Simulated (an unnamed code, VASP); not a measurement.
## PdSeSF: VASP beside the unnamed code

```
Pd S Se F
1.0
     3.59500    0.00000    0.00000
    -1.79750    3.11336    0.00000
     0.00000    0.00000   18.09659
Pd S Se F
1 1 1 1
Direct
  0.00000 0.00000 0.29665
  0.33333 0.66667 0.36452
  0.66667 0.33333 0.22104
  0.33333 0.83333 0.45191
```

Alike in both runs: functional PBE; dispersion D3(BJ); k mesh 9 × 9 × 1; occupations gaussian, width 0.05 eV; collinear spin.

The unnamed code relaxed the structure, and its values are those at the end. VASP's run is a single point on that final structure, the one shown.

|  | VASP | unnamed code |
| --- | --- | --- |
| version | VASP 6.6.1 | unnamed code |
| potentials or method | VASP PAW PBE potentials, release 64 (Pd, S, Se, F) | scalar-relativistic, plane waves, PAW |
| plane-wave cutoff (eV) | 520 | 420 |
| valence electrons in the cell | 29 | 47 |

```csv
,VASP,unnamed code,unnamed code less VASP
gap on the k mesh at the Fermi level (eV),none,none,-
rms of the force components (eV/Å),0.269,0.270,+0.0007
net moment per atom (μB),0.00,0.00,0.000
"work function, face that differs most (eV)",6.54,6.49,-0.050
```

A gap of «none» marks a metal or a gap that the smearing closes. The two sets of potentials don't hold the same shells in valence. The unnamed code warned: «seeded_moment_not_kept».

Run times:

|  | VASP | unnamed code |
| --- | --- | --- |
| wall time | not given | 88 s |
| run on | 1 core | 1 thread |
| processor | Intel Xeon 6975P-C (Granite Rapids) | Intel Xeon Platinum 8488C (Sapphire Rapids) |
| launch command | `mpirun -np 1 vasp_std > vasp.out` | `dft run input.yaml --threads 1 --pin off --max-ram 3072MiB --backend cpu --events-out ev --progress --plain --runs-dir out` |

Each run was timed once on a shared host, so it is rough. The unnamed code's time covers its whole relaxation, of 2 steps. The unnamed code was a development build. These times show the scale of the cost.
